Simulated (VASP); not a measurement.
# HfTe2 in VASP: further runs, part 2 of 2

VASP 6.6.1. The steps go on from the part before.

## (3) Single point, PBE+D3(BJ)

This run uses another cell than the first one, of 141.65 Å³/atom, 1.006 times its volume.

INCAR

```
SYSTEM = HfTe2
PREC = Accurate
ENCUT = 520
EDIFF = 1E-6
ISMEAR = 0
SIGMA = 0.1
LREAL = .False.
LASPH = .True.
NELM = 100
ALGO = Fast
ISIF = 2
LWAVE = .False.
LCHARG = .False.
LDIPOL = .True.
IDIPOL = 3
DIPOL = 0.5 0.5 0.500
GGA = PE
IVDW = 12
NBANDS = 18
```

KPOINTS

```
Automatic mesh
0
Gamma
  12 12 1
  0 0 0
```

POSCAR

```
HfTe2
1.0
    3.9159222934      0.0000000000      0.0000000000
   -1.9579611467      3.3912881853      0.0000000000
    0.0000000000      0.0000000000     32.0000000000
Hf Te
1 2
Direct
    0.0000000000      0.0000000000      0.5000000000
    0.3333333333      0.6666666667      0.5558762496
    0.6666666667      0.3333333333      0.4441237504
```

Potentials or basis: VASP PAW PBE potentials, release 64 (Hf_pv, Te).

The run is started by

```sh
$ cat potpaw_PBE.64/Hf_pv/POTCAR potpaw_PBE.64/Te/POTCAR > POTCAR
$ mpirun -np 1 vasp_std > vasp.out
```

OUTCAR:

```text
SYSTEM = HfTe2
   PREC = Accurate
   ENCUT = 520
   EDIFF = 1E-6
   ISMEAR = 0
   LREAL = .False.
   LASPH = .True.
   NELM = 100
   ISIF = 2
   GGA = PE
   IVDW = 12
 IVDW          = 12

 ion  position               nearest neighbor table
   1  0.000  0.000  0.500-   2 2.88   3 2.88   2 2.88   3 2.88   3 2.88   2 2.88
   2  0.333  0.667  0.556-   1 2.88   1 2.88   1 2.88
   3  0.667  0.333  0.444-   1 2.88   1 2.88   1 2.88

  LATTYP: Found a hexagonal cell.
 ALAT       =     3.9159222934
 C/A-ratio  =     8.1717658325

  Lattice vectors:

 A1 = (   3.9159222934,   0.0000000000,   0.0000000000)
 A2 = (  -1.9579611467,   3.3912881853,   0.0000000000)
 A3 = (   0.0000000000,   0.0000000000,  32.0000000000)

Analysis of symmetry for initial positions (statically):
=====================================================================
 Subroutine PRICEL returns:
 Original cell was already a primitive cell.

 Routine SETGRP: Setting up the symmetry group for a
 hexagonal supercell.

 Subroutine GETGRP returns: Found 12 space group operations
 (whereof 12 operations were pure point group operations)
 out of a pool of 24 trial point group operations.

The static configuration has the point symmetry D_3d.

Analysis of symmetry for dynamics (positions and initial velocities):
=====================================================================
 Subroutine PRICEL returns:
 Original cell was already a primitive cell.

 Routine SETGRP: Setting up the symmetry group for a
 hexagonal supercell.

 Subroutine GETGRP returns: Found 12 space group operations
 (whereof 12 operations were pure point group operations)
 out of a pool of 24 trial point group operations.

The dynamic configuration has the point symmetry D_3d.

 Subroutine INISYM returns: Found 12 space group operations
 (whereof 12 operations are pure point group operations),
 and found     1 'primitive' translations

----------------------------------------------------------------------------------------

                                     Primitive cell

  volume of cell :     424.9607

  direct lattice vectors                    reciprocal lattice vectors
     3.915922293  0.000000000  0.000000000     0.255367682  0.147436600  0.000000000
    -1.957961147  3.391288185  0.000000000     0.000000000  0.294873200  0.000000000
     0.000000000  0.000000000 32.000000000     0.000000000  0.000000000  0.031250000

  length of vectors
     3.915922293  3.915922293 32.000000000     0.294873200  0.294873200  0.031250000

  position of ions in fractional coordinates (direct lattice)
     0.000000000  0.000000000  0.500000000
     0.333333333  0.666666667  0.555876250
     0.666666667  0.333333333  0.444123750

  ion indices of the primitive-cell ions
   primitive index   ion index
                 1           1
                 2           2
                 3           3

----------------------------------------------------------------------------------------

 KPOINTS: Automatic mesh

Automatic generation of k-mesh.
 Grid dimensions read from file:
 generate k-points for:   12   12    1

 Generating k-lattice:

  Cartesian coordinates                     Fractional coordinates (reciprocal lattice)
[... 34 lines left out ...]
  0.333333  0.250000  0.000000     12.000000
  0.333333  0.333333  0.000000      2.000000
   k-points           NKPTS =     19   k-points in BZ     NKDIM =     19   number of bands    NBANDS=     18
   number of dos      NEDOS =    301   number of ions     NIONS =      3
   total plane-waves  NPLWV = 216000
   dimension x,y,z NGX =    30 NGY =   30 NGZ =  240
   dimension x,y,z NGXF=    60 NGYF=   60 NGZF=  480
   ions per type =               1   2
   NGX,Y,Z   is equivalent  to a cutoff of  12.74, 12.74, 12.47 a.u.
   NGXF,Y,Z  is equivalent  to a cutoff of  25.47, 25.47, 24.94 a.u.
 SYSTEM =  HfTe2
   PREC   = accura    normal or accurate (medium, high low for compatibility)
   ISTART =      0    job   : 0-new  1-cont  2-samecut
   ICHARG =      2    charge: 1-file 2-atom 10-const
   ISPIN  =      1    spin polarized calculation?
   LNONCOLLINEAR =      F non collinear calculations
   LSORBIT =      F    spin-orbit coupling
   LASPH  =      T    aspherical Exc in radial PAW
   ENCUT  =  520.0 eV  38.22 Ry    6.18 a.u.   7.28  7.28 59.50*2*pi/ulx,y,z
   NELM   =    100;   NELMIN=  2; NELMDL= -5     # of ELM steps
   EDIFF  = 0.1E-05   stopping-criterion for ELM
   LREAL  =      F    real-space projection
   EDIFFG = 0.1E-04   stopping-criterion for IOM
   NSW    =      0    number of steps for IOM
   IBRION =     -1    ionic relax: 0-MD 1-quasi-New 2-CG
   NFREE  =      0    steps in history (QN), initial steepest desc. (CG)
   ISIF   =      2    stress and relaxation
   ISYM   =      2    0-nonsym 1-usesym 2-fastsym
   POTIM  = 0.5000    time-step for ionic-motion
   TEBEG  =    0.0;   TEEND  =   0.0 temperature during run
   PSTRESS=    0.0 pullay stress
   NELECT =      22.0000    total number of electrons
   NUPDOWN=      -1.0000    fix difference up-down
   EMIN   =  10.00;   EMAX   =-10.00  energy-range for DOS
   EFERMI =   0.00;   METHOD = LEGACY
   ISMEAR =     0;   SIGMA  =   0.10  broadening in eV -4-tet -1-fermi 0-gaus
   EFERMI_NEDOS =   21; number of points for ismear=-14 and -15
   IALGO  =     68    algorithm
   IMIX   =      4    mixing-type and parameters
     AMIX     =   0.40;   BMIX     =  1.00
     AMIX_MAG =   1.60;   BMIX_MAG =  1.00
  volume/ion in A,a.u.               =     141.65       955.93
  Fermi-wavevector in a.u.,A,eV,Ry     =   0.610145  1.153006  5.065129  0.372276
  Thomas-Fermi vector in A             =   1.665598
   LORBIT       =      0    0 simple, 1 ext, 2 COOP (PROOUT), +10 PAW based schemes
   GGA     = PE    functional components
   LHFCALC =     F    Hartree Fock is set to
   AEXX    =    0.0000 exact exchange contribution
   IVDW    =    12    specifies the selected vdW correction
   LEPSILON=     F    determine dielectric tensor
   LRPA    =     F    only Hartree local field effects (RPA)
 non-spin polarized calculation
 RMM-DIIS sequential band-by-band and
 Gauss-broadening in eV      SIGMA  =   0.10
  energy-cutoff  :      520.00
  volume of cell :      424.96
 maximum number of plane-waves:     11501
 NGX is ok and might be reduce to    30
   NGX = 15   NGY = 15   NGZ =119

 dipolmoment           0.000000      0.000000      0.000000 electrons x Angstroem

 number of electron      21.9999999 magnetization

 dipolmoment           0.000000      0.000000     -0.000000 electrons x Angstroem

 Free energy of the ion-electron system (eV)
  ---------------------------------------------------
  ext. energy  EPLUGINS =         0.00000000
  ---------------------------------------------------
  free energy    TOTEN  =       -18.65854605 eV

  energy without entropy =      -18.65277110  energy(sigma->0) =      -18.65565858

 E-fermi :  -2.5364     XC(G=0):  -2.3964

 val. band max:       -2.5547735924   @ k =   0.4167   0.0000   0.0000
 cond. band min:      -2.4941558860   @ k =   0.0833  -0.0000   0.0000
 fundamental gap:      0.0606177064
 Fermi energy:        -2.5363727542

 k-point     1 :       0.0000    0.0000    0.0000
  band No.  band energies     occupation
      1     -34.0661      2.00000
      2     -34.0661      2.00000
      3     -34.0578      2.00000
      4     -14.5724      2.00000
      5     -13.5829      2.00000
      6      -7.1180      2.00000
[... 376 lines left out ...]
      5     -12.9805      2.00000
      6      -6.7951      2.00000
[... 10 lines left out ...]
     17       2.1872      0.00000
     18       4.3668      0.00000

------------------------ aborting loop because EDIFF is reached ----------------------------------------

 vacuum level on the upper side and lower side of the slab       (xc-potential included)        -0.061        -0.061

 Edisp (eV)   -0.90835

 E8    (eV) :    -0.4635

  FORCE on cell =-STRESS in cart. coord.  units (eV):
  Direction    XX          YY          ZZ          XY          YZ          ZX
  --------------------------------------------------------------------------------------
  -------------------------------------------------------------------------------------
  Total      -0.18519    -0.18519    -0.04249    -0.00000     0.00000    -0.00000
  in kB      -0.69819    -0.69819    -0.16019    -0.00000     0.00000    -0.00000
  external pressure =       -0.52 kB  Pullay stress =        0.00 kB

 VOLUME and BASIS-vectors are now :
 -----------------------------------------------------------------------------
  energy-cutoff  :      520.00
  volume of cell :      424.96
      direct lattice vectors                 reciprocal lattice vectors
     3.915922293  0.000000000  0.000000000     0.255367682  0.147436600  0.000000000
    -1.957961147  3.391288185  0.000000000     0.000000000  0.294873200  0.000000000
     0.000000000  0.000000000 32.000000000     0.000000000  0.000000000  0.031250000

 POSITION                                       TOTAL-FORCE (eV/Angst)
 -----------------------------------------------------------------------------------
      0.00000      0.00000     16.00000         0.000000      0.000000      0.000000
     -0.00000      2.26086     17.78804         0.000000     -0.000000     -0.009547
      1.95796      1.13043     14.21196        -0.000000      0.000000      0.009547
 -----------------------------------------------------------------------------------
    total drift:                               -0.000000      0.000000     -0.000000

  FREE ENERGIE OF THE ION-ELECTRON SYSTEM (eV)
  ---------------------------------------------------
  free  energy   TOTEN  =       -19.5668919280 eV

  energy  without entropy=      -19.5611169716  energy(sigma->0) =      -19.56400445

 vacuum level on the upper side and lower side of the slab         2.157         2.157
```

stdout:

```text
POSCAR found type information on POSCAR HfTe
 POSCAR found :  2 types and       3 ions
 scaLAPACK will be used
 LDA part: xc-table for (Slater+PW92), standard interpolation
 POSCAR, INCAR and KPOINTS ok, starting setup
 FFT: planning ... GRIDC
 FFT: planning ... GRID_SOFT
 FFT: planning ... GRID
 WAVECAR not read
 entering main loop
```

Wall time 12 min (1 thread of Intel Xeon Platinum 8375C at 2.90GHz (Ice Lake), shared host); peak memory 0.57 GiB.

Results:

```
Free energy                : -19.5669 eV
Largest force              : 0.010 eV/Å
Band gap on the k mesh     : none (metal or under the smearing width)
Dispersion energy per atom : -0.303 eV
```

Forces in eV/Å, atoms in the order of the input:
```
Hf   0.000  0.000  0.000
Te   0.000  0.000 -0.010
Te   0.000  0.000  0.010
```

The run has no spin-orbit coupling, so splittings on Hf, Te are missing.

## (4) Single point, PBE+D3(BJ) (the lower layer alone in the bilayer's cell)

INCAR

```
PREC = Accurate
ENCUT = 520
EDIFF = 1E-6
ISMEAR = 0
SIGMA = 0.1
LREAL = False
LASPH = True
NELM = 100
ALGO = Fast
ISIF = 2
LWAVE = False
LCHARG = False
LDIPOL = True
IDIPOL = 3
DIPOL = 0.5 0.5 0.255
GGA = PE
IVDW = 12
NBANDS = 18
```

KPOINTS

```
Automatic mesh
0
Gamma
  9 9 1
```

POSCAR

```
HfTe2
1.0
    3.9048264397      0.0000000000      0.0000000000
   -1.9524132199      3.3816788942      0.0000000000
    0.0000000000      0.0000000000     24.6799807685
Hf Te
1 2
Direct
    0.0000000000      0.0000000000      0.2550648338
    0.3333333333      0.6666666667      0.3277956519
    0.6666666667      0.3333333333      0.1823340157
```

The run is started by

```sh
$ cat potpaw_PBE.64/Hf_pv/POTCAR potpaw_PBE.64/Te/POTCAR > POTCAR
$ mpirun -np 1 vasp_std > vasp.out
```

Run time: 5.3 min. Hardware: 1 thread of Intel Xeon Platinum 8375C at 2.90GHz (Ice Lake), shared host; peak memory 0.44 GiB.

The run converged. Its results:

```
Free energy                : -19.5648 eV
Largest force              : 0.048 eV/Å
Band gap on the k mesh     : none (metal or under the smearing width)
Dispersion energy per atom : -0.304 eV
```

Forces on the atoms (eV/Å):
```
Hf   0.000  0.000  0.000
Te   0.000  0.000 -0.048
Te   0.000  0.000  0.048
```

Levels at points of the mesh, in eV from the Fermi level:
```csv
k point,band 7,band 8,band 9,band 10,band 11,band 12,band 13,band 14,band 15,band 16
"(0.00, 0.00, 0.00)",-1.89,-1.89,-1.51,0.53,0.53,0.97,1.03,1.03,3.88,4.24
```

Spin-orbit coupling is left out, which matters for the levels of Hf, Te.

## (5) Summary

| cell | k mesh | further INCAR settings | gap on the mesh (eV) | largest force (eV/Å) |
| --- | --- | --- | --- | --- |
| P-3m1, 140.85 Å³/atom | 12 × 12 × 1 | ALGO = Fast; EDIFF = 1e-07; NBANDS = 18 | none | 0.02 |
| P-3m1, 141.65 Å³/atom | 12 × 12 × 1 | ALGO = Fast; EDIFF = 1e-06; NBANDS = 18 | none | 0.01 |
| the lower layer alone in the bilayer's cell | 9 × 9 × 1 | ALGO = Fast; EDIFF = 1e-06; NBANDS = 18 | none | 0.05 |

Alike in all rows: task single point; level PBE+D3(BJ); potentials or basis VASP PAW PBE potentials, release 64 (Hf_pv, Te); no spin polarisation; cutoff (eV) 520; smearing gaussian 0.1 eV.

Total energies depend on the potentials used, so only differences within one code and one set of settings carry meaning.
